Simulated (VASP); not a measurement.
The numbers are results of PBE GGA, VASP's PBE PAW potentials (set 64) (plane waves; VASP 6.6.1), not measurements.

A VASP calculation is set up with these files.

INCAR:
```
# general
SYSTEM   =  Al3Sc
PREC     =  Accurate
ENCUT    =  500
LREAL    =  .FALSE.
LASPH    =  .TRUE.

# electronic loop
EDIFF    =  1E-6
NELM     =  100   # most electronic steps
ALGO     =  Normal   # blocked Davidson
LMAXMIX  =  4   # l cut-off of mixed one-centre charges

# smearing
ISMEAR   =  1   # Methfessel-Paxton
SIGMA    =  0.1   # width (eV)

# functional
GGA      =  PE   # PBE

# ions
IBRION   =  2
NSW      =  40   # most ionic steps
ISIF     =  3
EDIFFG   =  -0.02   # ionic stop
PSTRESS  =  100   # kbar

# output
LWAVE    =  .FALSE.
LCHARG   =  .FALSE.
```

KPOINTS:
```
Automatic mesh
0
Gamma
8 8 8
0 0 0
```

File POSCAR:
```
Al3Sc
1
    3.9784962908     0.0000000000     0.0000000000
    0.0000000000     3.9784962908    -0.0000000000
    0.0000000000     0.0000000000     3.9784962908
Sc Al
1 3
Direct
  0.0000000000   0.0000000000   0.0000000000
  0.0000000000   0.5000000000   0.5000000000
  0.5000000000   0.0000000000   0.5000000000
  0.5000000000   0.5000000000   0.0000000000
```

POTCAR, in this order: Sc_sv Al (PBE.64 set). Program: vasp_std.

What VASP printed:

**OSZICAR**
```
       N       E                     dE             d eps       ncg     rms          rms(c)
DAV:   1     0.116149098048E+03    0.11615E+03   -0.82932E+03   980   0.127E+03
DAV:   2    -0.116247964139E+02   -0.12777E+03   -0.12622E+03   986   0.366E+02
DAV:   3    -0.199011396830E+02   -0.82763E+01   -0.78207E+01  1566   0.752E+01
DAV:   4    -0.200240046114E+02   -0.12286E+00   -0.12264E+00  1406   0.906E+00
DAV:   5    -0.200257021892E+02   -0.16976E-02   -0.16975E-02  1402   0.111E+00    0.103E+01
DAV:   6    -0.191900820856E+02    0.83562E+00   -0.41805E+00  1604   0.251E+01    0.389E+00
DAV:   7    -0.191387621114E+02    0.51320E-01   -0.73806E-02  1128   0.230E+00    0.212E+00
DAV:   8    -0.191171249419E+02    0.21637E-01   -0.32345E-02  1440   0.153E+00    0.210E-01
DAV:   9    -0.191168364672E+02    0.28847E-03   -0.30025E-03  1222   0.404E-01    0.879E-02
DAV:  10    -0.191167770633E+02    0.59404E-04   -0.26985E-04  1520   0.170E-01    0.748E-02
DAV:  11    -0.191167767768E+02    0.28646E-06   -0.20786E-05  1254   0.497E-02    0.280E-02
DAV:  12    -0.191167721265E+02    0.46503E-05   -0.21026E-05  1304   0.244E-02    0.400E-03
DAV:  13    -0.191167722493E+02   -0.12276E-06   -0.96254E-07   730   0.913E-03
   1 F= -.15186286E+02 E0= -.15185867E+02  d E =-.151863E+02
```

File OUTCAR:
```
------------------------ aborting loop because EDIFF is reached ----------------------------------------
  FORCE on cell =-STRESS in cart. coord.  units (eV):
  Direction    XX          YY          ZZ          XY          YZ          ZX
  --------------------------------------------------------------------------------------
  Total        3.9274737      3.9274737      3.9274737      0.0000000      0.0000000     -0.0000000
  in kB       99.9233521     99.9233521     99.9233521      0.0000000      0.0000000     -0.0000000
  external PRESSURE =      -0.0766479 kB  Pullay stress =     100.0000000 kB
  volume of cell :       62.97
      direct lattice vectors                 reciprocal lattice vectors
     3.978496291  0.000000000  0.000000000     0.251351246  0.000000000  0.000000000
     0.000000000  3.978496291  0.000000000     0.000000000  0.251351246  0.000000000
     0.000000000  0.000000000  3.978496291     0.000000000  0.000000000  0.251351246
 POSITION                                       TOTAL-FORCE (eV/Angst)
 -----------------------------------------------------------------------------------
      0.00000      0.00000      0.00000         0.000000      0.000000      0.000000
      0.00000      1.98925      1.98925         0.000000      0.000000      0.000000
      1.98925      0.00000      1.98925         0.000000      0.000000      0.000000
      1.98925      1.98925      0.00000         0.000000      0.000000      0.000000
 -----------------------------------------------------------------------------------
    total drift:                               -0.000000     -0.000000      0.000000
  FREE ENERGIE OF THE ION-ELECTRON SYSTEM (eV)
  ---------------------------------------------------
  free  energy   TOTEN  =       -19.1167722493 eV

  energy  without entropy=      -19.1155149042  energy(sigma->0) =      -19.11635313
  enthalpy is  TOTEN    =       -15.1862859198 eV   P V=        3.9304863294

 reached required accuracy - stopping structural energy minimisation
```
(Selected blocks of OUTCAR.)

OUTCAR:
```
 val. band max:        8.0003474241   @ k =   0.2500   0.1250   0.1250

 cond. band min:       8.0509732738   @ k =   0.5000   0.2500   0.2500


 Fermi energy:         8.0334357186

 k-point     1 :       0.0000    0.0000    0.0000
  band No.  band energies     occupation
      1     -40.6528      2.00000
      2     -19.3892      2.00000
      3     -19.3892      2.00000
      4     -19.3892      2.00000
      5      -2.4350      2.00000
      6       5.3056      2.00000
      7       5.3056      2.00000
      8       6.1772      2.00000
      9       6.1772      2.00000
     10       6.1772      2.00000
     11       9.2684     -0.00000
     12       9.3811     -0.00000
     13       9.3811     -0.00000
     14       9.3811     -0.00000

 k-point     2 :       0.1250    0.0000    0.0000
  band No.  band energies     occupation
      1     -40.6525      2.00000
      2     -19.3962      2.00000
      3     -19.3886      2.00000
      4     -19.3886      2.00000
      5      -2.2813      2.00000
      6       4.2357      2.00000
      7       5.4181      2.00000
      8       6.1833      2.00000
      9       6.1833      2.00000
     10       6.8463      2.00000
     11       9.3064     -0.00000
     12       9.3064     -0.00000
     13       9.4327     -0.00000
     14       9.8866     -0.00000

 k-point     3 :       0.2500    0.0000    0.0000
  band No.  band energies     occupation
      1     -40.6518      2.00000
      2     -19.4131      2.00000
      3     -19.3874      2.00000
      4     -19.3874      2.00000
      5      -1.8287      2.00000
      6       2.7284      2.00000
      7       5.7334      2.00000
      8       6.1913      2.00000
      9       6.1913      2.00000
     10       7.6639      2.00000
     11       9.1878     -0.00000
     12       9.1878     -0.00000
     13       9.5646     -0.00000
     14      10.9156      0.00000

 k-point     4 :       0.3750    0.0000    0.0000
  band No.  band energies     occupation
...
```

The compound is Al3Sc in the L1_2 structure. It was relaxed first under an external pressure of 10 GPa.
